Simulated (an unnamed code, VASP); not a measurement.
## Cross-check of SnS (puckered SnS monolayer) between VASP and the unnamed code

Aim: how closely do two programs agree when they are given the same cell, functional and k mesh? Of the first pair: The structure shown is the start of the unnamed-code relaxation below; VASP solves that cell, so the two are compared at the walk's first step.

Main program and level: unnamed code; plane waves, with VASP 6.6.1 beside it; PBE.

**1. Starting point**

The cell holds 4 atoms: 2 Sn and 2 S. Its edges and angles: a = 4.300 Å, b = 4.080 Å, c = 29.075 Å, α = 90.0°, β = 90.0°, γ = 90.0°. Vacuum lies along c. The height across the vacuum is the one that the program set for its solve, not the one typed.

**2. The unnamed code: relaxation, PBE**

The unnamed code runs on its PAW soft_1 files.

The two programs are compared at the cell with which this relaxation starts, whose forces are those of its first step.

input.yaml reads:

```yaml
crystal:
  lattice:
    - [4.3, 0.0, 0.0]
    - [0.0, 4.08, 0.0]
    - [0.0, 0.0, 18.6376000003]
  atoms:
    - { symbol: Sn, position: [0.06, 0.0, 0.4292398163] }
    - { symbol: S, position: [0.44, 0.5, 0.434605314] }
    - { symbol: S, position: [0.94, 0.0, 0.565394686] }
    - { symbol: Sn, position: [0.56, 0.5, 0.5707601837] }
  periodic: [true, true, false]
kpoints:
  mp_grid: { grid: [7, 7, 1] }
hamiltonian:
  xc: pbe
  pseudopotentials: { kind: paw, paw: { folder: soft_1 } }
scf:
  occupations: { method: fermi_dirac, width: 0.05 }
relax:
  f_tol: 0.01
  max_steps: 90
  cell: {}
```

Command:

```
> dft run input.yaml --threads 4 --pin off --max-ram 8192MiB --backend cpu --events-out ev --progress --plain --runs-dir out
```

Numbers of over 12 decimals in the logs are rounded to 6 here.

The log of the run:

```text
Warning: crystal.periodic: the lattice vector that does not repeat stood 0.000° off the slab's normal, 18.638 Å along it as the deck builds it. The run solves the slab on a vector along the normal, 29.075 Å long, with every atom where it was (on the deck's vector they left 16.00 Å outside them, and the widest stretch free of ions among them is 2.44 Å). A fractional position that the run reports is one of the run's ce [...]
crystal.periodic: the lattice vector that does not repeat stood 0.000° off the slab's normal, 18.638 Å along it as the deck builds it. The run solves the slab on a vector along the normal, 29.075 Å long, with every atom where it was (on the deck's vector they left 16.00 Å outside them, and the widest stretch free of ions among them is 2.44 Å). A fractional position that the run reports is one of the run's cell, which [...]
Engine: dft, aarch64-unknown-linux-gnu
Pseudopotentials: kind: paw
Pseudopotential: Sn, paw, valence charge 14, recommended cutoff 420 eV (normal), soft_1/Sn.paw
Pseudopotential: S, paw, valence charge 6, recommended cutoff 420 eV (normal), soft_1/S.paw
Functional definition: PBE
  parameter kappa = 0.804
  parameter beta = 0.066725
  exchange = pbe_x(kappa = kappa, mu = beta*pi^2/3)
  correlation = pbe_c(beta = beta)
Crystal: 4 atoms, lattice volume = 510.095 Å³
Basis set: ecut = 420 eV, 9943 PW (Γ), exchange–correlation on 60×60×400 points (8 copies of the dense FFT grid, shifted against one another)
Bands: 24, of which v1, the nominal top of the filled ones, is band 20 counted from 1 (19 counted from 0)
Symmetry: 4 space group operations
Space group: Pmn21 (ITA 31), of the structure as read, at distance tolerance 8.0e-5 Å
k-points: 16 of 49 (time reversal used)
Non-local potential: Sn, projectors of the file, l = 0: 2, l = 1: 2, l = 2: 2, l = 3: 1
Non-local potential: S, projectors of the file, l = 0: 2, l = 1: 2, l = 2: 1
PAW form: soft (Blöchl's): semilocal exchange-correlation on the pseudo side does not see the compensation charge
PAW one-centre angular grid: Sn, 590 points (default); XC on 64 Gauss nodes
PAW one-centre angular grid: S, 110 points (default); XC on 64 Gauss nodes
Initial density: superposition of atomic densities (neutral atoms: chi_scale 0, normalization atom)
Initial wavefunctions: pseudopotential atomic-orbital guess
Functional: x = pbe(κ = 0.804, μ = 0.219515), c = pbe(β = 0.066725)
SCF iter   1: F=—  HF=-13854.966223 eV  |F-HF|=—  |Δ(HF+E_count)|=         —  Δρ=1.62e-2  dr2=2.76e0  ethr=3.10e-3  ⟨swp⟩=13.8  Hψ=2923  notcnv=0
preconditioner: auto → Resta (q_TF=auto, 1.785 Å⁻¹)  ε∞=1.4  [insulator: Δε(μ)=1.785 eV  Ē_g=16.065 eV  σ=0.050 eV  W_gap=1.00  n_scr=52 (ndim 8)  ℏωp=10.4 eV  f_vac=0.745  D(μ)=0.00/eV (n_scr^D=0)  ε∞_Penn≈1.4  vacuum switching on, ρ_ref=1.9e-2 e/Å³]
[...]
SCF iter   1: F=—  HF=-13854.353097 eV  |F-HF|=—  |Δ(HF+E_count)|=         —  Δρ=1.93e-4  dr2=2.80e-4  ethr=6.32e-7  ⟨swp⟩=4.9  Hψ=3091  notcnv=0
preconditioner: auto → Resta (q_TF=auto, 1.784 Å⁻¹)  ε∞=1.4  [insulator: Δε(μ)=1.568 eV  Ē_g=15.999 eV  σ=0.050 eV  W_gap=1.00  n_scr=52 (ndim 8)  ℏωp=10.4 eV  f_vac=0.756  D(μ)=0.00/eV (n_scr^D=0)  ε∞_Penn≈1.4  vacuum switching on, ρ_ref=1.9e-2 e/Å³]
SCF iter   2: F=—  HF=-13854.353050 eV  |F-HF|=—  |Δ(HF+E_count)|=   4.69e-5  Δρ=8.52e-5  dr2=3.31e-5  ethr=6.32e-7  ⟨swp⟩=2.1  Hψ=519  notcnv=0
SCF iter   3: F=—  HF=-13854.353047 eV  |F-HF|=—  |Δ(HF+E_count)|=   2.98e-6  Δρ=3.15e-5  dr2=5.61e-6  ethr=8.27e-8  ⟨swp⟩=3.3  Hψ=698  notcnv=0
SCF iter   4: F=—  HF=-13854.353046 eV  |F-HF|=—  |Δ(HF+E_count)|=   5.20e-7  Δρ=9.72e-6  dr2=4.33e-7  ethr=1.40e-8  ⟨swp⟩=3.1  Hψ=692  notcnv=0
SCF iter   5: F=-13854.353046 eV  HF=-13854.353046 eV  |F-HF|=8.24e-8  |Δ(HF+E_count)|=   1.08e-7  Δρ=3.15e-6  dr2=1.21e-7  ethr=8.34e-10  ⟨swp⟩=7.1  Hψ=1857  notcnv=0
SCF 4 converged in 5 iterations: F = -13854.353046 eV  dr2 = 1.21e-7
relax step   4: F+E_penalty+E_count = -13854.35304633 eV  Δ(F+E_penalty+E_count) = -1.095e-3 eV  max|allowed force component| = 1.581e-2 eV/Å  Δτ_max = 0.0076 Å  P = +0.035 N/m  Ω = 512.341 Å³  energy of the carried Pulay correction = -4.268e-5 eV  fix = [c, alpha, beta]  reactions: c +0.000 N/m  (5 SCF iters, dr2 threshold 3.34e-7 eV, accepted)
[...]
relax step   5: F+E_penalty+E_count = -13854.35313183 eV  Δ(F+E_penalty+E_count) = -8.551e-5 eV  max|allowed force component| = 1.465e-2 eV/Å  Δτ_max = 0.0038 Å  P = +0.038 N/m  Ω = 511.526 Å³  energy of the carried Pulay correction = -2.722e-5 eV  fix = [c, alpha, beta]  reactions: c +0.000 N/m  (5 SCF iters, dr2 threshold 1.56e-8 eV, accepted)
[...]
relax step   6: F+E_penalty+E_count = -13854.35319254 eV  Δ(F+E_penalty+E_count) = -6.071e-5 eV  max|allowed force component| = 5.669e-4 eV/Å  Δτ_max = 0.0028 Å  P = -0.007 N/m  Ω = 511.939 Å³  energy of the carried Pulay correction = -3.506e-5 eV  fix = [c, alpha, beta]  reactions: c -0.000 N/m  (5 SCF iters, dr2 threshold 1.34e-8 eV, accepted)
[...]
relax step   7: F+E_penalty+E_count = -13854.35322439 eV  Δ(F+E_penalty+E_count) = -3.185e-5 eV  max|allowed force component| = 5.798e-4 eV/Å  Δτ_max = 0.0000 Å  P = -0.008 N/m  Ω = 511.939 Å³  fix = [c, alpha, beta]  reactions: c -0.000 N/m  stress off target by 8.44e-3 N/m on what of the cell is left free  SCF on the basis re-selected at this cell (its energy is not comparable with the rows above)  (6 SCF iters)
basis re-selected at this cell: Δ(F+E_penalty+E_count) = -3.185e-5 eV, ΔP = -0.001 N/m vs the last step (what re-selecting the basis moved, of the pressure what is left beyond the Pulay correction that the steps carried, after the strain that the cell walked since its last selection, with what the two solves' SCF thresholds leave and, on support functions, any second-order correction that the steps lacked; it is no m [...]
SCF converged after 6 iterations
Free energy (F): -13854.353224 eV
Harris-Foulkes:  -13854.353224 eV  (|F-HF|=2.96e-9)
Internal energy: -13854.353224 eV  (E = F + TS)
E sigma→0 (E₀):  -13854.353224 eV
Entropy (-TS):   -0.000000 eV (-0.000 meV/atom)
Fermi energy:    -3.915488 eV
--- Per-component energies (eV) ---
  E_band       = -703.345034
  E_kinetic    = 541.344060
  E_local      = -48789.703745  (includes V_loc(G=0)·N_el)
  E_nonlocal   = 359.184691
  E_hartree    = 24085.443679
  E_xc         = -427.893998
  E_vxc        = -323.098759  (∫ρ·V_xc dr)
  E_paw        = -9953.093471  (= ΣΔE_a)
  E_vpaw       = -661.959470  (= ΣTr[D̂ρ^β])
  E_aug_tail   = 0.000591  (compensation charges beyond the density's cutoff)
  E_ewald      = 20330.364968
  E_smearing   = -0.000000  (= −TS)
  E_closure    = -0.000000  (closes the sum)
  Σ components = -13854.353224   (vs F -13854.353224, Δ=0.00e0)
--- Forces (eV/Å), atoms counted from 1 ---
  atom   1  Sn     0.00057991    -0.00000000    -0.00047964
  atom   2  S     -0.00057979     0.00000000     0.00014161
  atom   3  S     -0.00057979     0.00000000    -0.00014161
  atom   4  Sn     0.00057991    -0.00000000     0.00047964
  max |Σ_I F_I| component: 2.42e-7 eV/Å
--- 2D stress c σ (N/m, compression-positive) ---
       -0.008441      -0.000000      -0.000000
       -0.000000      -0.007033      -0.000000
       -0.000000      -0.000000      -0.000000
  P = ½ c Tr σ = -0.0077 N/m
--- Relaxed structure (6 steps of the walk, 6 accepted, 1 SCFs on fresh bases) ---
  F+E_penalty+E_count = -13854.35322439 eV   max|allowed force component| = 5.798e-4 eV/Å   (the final SCF, on the basis selected at the relaxed cell)
  cell:  # Å, volume = 511.9393 Å³
    - [4.321795, 0, 0]
    - [0, 4.074099, 0]
    - [0, 0, 29.075200]
  atoms:
    - { symbol: Sn, position: [0.041384, -1.4977992854061469e-18, 0.271362] }
    - { symbol: S, position: [0.458616, 0.500000, 0.281361] }
    - { symbol: S, position: [0.958616, -1.0971806790220263e-18, 0.359652] }
    - { symbol: Sn, position: [0.541384, 0.500000, 0.369651] }
```

It took 49 s on 4 threads of Arm Neoverse N1, shared host; peak memory 0.75 GiB.

Reading the cycles: dr2 is the Hartree energy of the density residual (eV), the measure of convergence; HF is the Harris–Foulkes estimate of the energy, which meets the free energy F at convergence.

**3. VASP: single point, PBE, start cell, pair 1**

The same cell, functional, mesh and smearing now go to VASP, with its own data sets.

Lines of VASP's logs that name or quote its potential files are left out.

INCAR reads:

```
SYSTEM = SnS
PREC = Accurate
ENCUT = 400
EDIFF = 1E-06
NELM = 120
ISMEAR = -1
SIGMA = 0.05
LREAL = .FALSE.
ALGO = Normal
GGA = PE
NBANDS = 26
LORBIT = 11
LWAVE = .FALSE.
LCHARG = .FALSE.
ISIF = 2
LDIPOL = .TRUE.
IDIPOL = 3
DIPOL = 0.5 0.5 0.321
LVHAR = .TRUE.
LASPH = .TRUE.
GGA_COMPAT = .FALSE.
EFERMI = MIDGAP
NELMDL = -8
```

POSCAR reads:

```
SnS
1.0
    4.3000000000      0.0000000000      0.0000000000
    0.0000000000      4.0800000000      0.0000000000
    0.0000000000      0.0000000000     29.0752000000
Sn S
2 2
Direct
    0.0600000000      0.0000000000      0.2751485802
    0.5600000000      0.5000000000      0.3658650671
    0.4400000000      0.5000000000      0.2785879374
    0.9400000000      0.0000000000      0.3624257098
```

KPOINTS reads:

```
Automatic mesh
0
Gamma
7 7 1
0 0 0
```

Potentials, in the order of the species: Sn_d and S (PBE family, release 64).

Command:

```
> mpirun -np 1 vasp_std
```

The log of the run:

```text
[banner, memory and clock lines left out]
running    1 mpi-ranks, on    1 nodes
 distrk:  each k-point on    1 cores,    1 groups
 distr:  one band on    1 cores,    1 groups

 POSCAR found type information on POSCAR SnS
 POSCAR found :  2 types and       4 ions
 LDA part: xc-table for (Slater+PW92), standard interpolation
 POSCAR, INCAR and KPOINTS ok, starting setup
 FFT: planning ... GRIDC
 FFT: planning ... GRID_SOFT
 FFT: planning ... GRID
 WAVECAR not read
 entering main loop
       N       E                     dE             d eps       ncg     rms          rms(c)
DAV:   1     0.258335758290E+03    0.25834E+03   -0.15663E+04  1072   0.100E+03
DAV:   2     0.164413973312E+02   -0.24189E+03   -0.23793E+03  1008   0.252E+02
DAV:   3    -0.171247568403E+02   -0.33566E+02   -0.33435E+02  1114   0.107E+02
DAV:   4    -0.181360533268E+02   -0.10113E+01   -0.10063E+01  1018   0.227E+01
DAV:   5    -0.181660654481E+02   -0.30012E-01   -0.29962E-01  1150   0.389E+00
DAV:   6    -0.181671425493E+02   -0.10771E-02   -0.10771E-02  1198   0.670E-01
DAV:   7    -0.181671658756E+02   -0.23326E-04   -0.23326E-04  1270   0.914E-02
DAV:   8    -0.181671662715E+02   -0.39594E-06   -0.39612E-06   952   0.130E-02    0.883E+00
DAV:   9    -0.174137931355E+02    0.75337E+00   -0.20116E+00  1140   0.761E+00    0.602E+00
DAV:  10    -0.174096664439E+02    0.41267E-02   -0.62171E-01  1040   0.334E+00    0.165E+00
DAV:  11    -0.173932170774E+02    0.16449E-01   -0.10755E-01  1142   0.188E+00    0.432E-01
DAV:  12    -0.173907412021E+02    0.24759E-02   -0.12559E-02  1084   0.614E-01    0.145E-01
DAV:  13    -0.173904862577E+02    0.25494E-03   -0.66558E-04  1124   0.150E-01    0.773E-02
DAV:  14    -0.173898812575E+02    0.60500E-03   -0.61657E-04  1198   0.924E-02    0.373E-02
[...]
DAV:  19    -0.173905186387E+02   -0.81270E-04   -0.45160E-06   888   0.765E-03    0.348E-03
DAV:  20    -0.173906159193E+02   -0.97281E-04   -0.56381E-06   820   0.665E-03    0.273E-03
DAV:  21    -0.173906421252E+02   -0.26206E-04   -0.93895E-07   838   0.272E-03    0.215E-03
DAV:  22    -0.173906753977E+02   -0.33273E-04   -0.17958E-06   782   0.349E-03    0.142E-03
DAV:  23    -0.173906827781E+02   -0.73804E-05   -0.21505E-07   806   0.163E-03    0.854E-04
DAV:  24    -0.173906905072E+02   -0.77291E-05   -0.29798E-07   720   0.141E-03    0.223E-04
DAV:  25    -0.173906925724E+02   -0.20652E-05   -0.37259E-08   818   0.712E-04    0.267E-04
DAV:  26    -0.173906933242E+02   -0.75184E-06   -0.78870E-09   702   0.359E-04
   1 F= -.17390693E+02 E0= -.17390693E+02  d E =-.576320E-07
```

(Continued in part 2 of 2.)

[Lines on the potential files, build, host, timing and source positions are cut from VASP's logs without a mark.]

[Logs are printed without paths, hosts, clocks, repeated set-up lines and the standing remarks that a program may print on its own settings, such as how far it seeks lower states.]

[Hosts, paths, dates, database ids (printed as entryN), source tags and the programs' standing remarks are cut or masked in the printed files.]

[VASP runs that did not converge can be left out without a line of their own.]
